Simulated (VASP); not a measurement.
Data:

```yaml
crystal:
  lattice:
    - [0.00000, 2.46769, 2.46769]
    - [2.46769, 0.00000, 2.46769]
    - [2.46769, 2.46769, 0.00000]
  atoms:
    - { symbol: Eu, position: [0.00000, 0.00000, 0.00000] }
    - { symbol: O, position: [0.50000, 0.50000, 0.50000] }
```

Level of theory: r2SCAN meta-GGA, VASP's PBE PAW potentials (set 64) (plane waves; VASP 6.6.1). Numerical set-up: 600 eV cut-off, 8×8×8 Γ-centred mesh, Gaussian smearing of 0.050 eV, potentials Eu_2 O.

The 4f electrons are frozen in the core of the lanthanide potential, so 4f levels, which can set the real gap, and their magnetism are missing.

Each relaxation starts from this cell; other phases were not tried.

Question: The cell is relaxed at 10 GPa. What happens?

Answer: The volume per atom goes from 15.03 to 14.02 Å³ (-6.7 %), and the cell becomes a = 4.822 Å, b = 4.822 Å, c = 4.822 Å, α = 90.00°, β = 90.00°, γ = 90.00°, space group Fm-3m. The gap on the mesh goes from 3.14 to 2.86 eV.

Question: The cell is relaxed at 15 GPa. What happens?

Answer: The volume per atom goes from 15.03 to 13.64 Å³ (-9.2 %), and the cell becomes a = 4.778 Å, b = 4.778 Å, c = 4.778 Å, α = 90.00°, β = 90.00°, γ = 90.00°, space group Fm-3m. The gap on the mesh goes from 3.14 to 2.70 eV.

Failed runs are left out, and for metals the shear rows, which the mesh's noise covers.

The compound is EuO in the rock salt structure. With this frozen-4f potential, its cell before compression is already markedly smaller than the measured one, so the volumes and gaps aren't those of real EuO at these pressures.
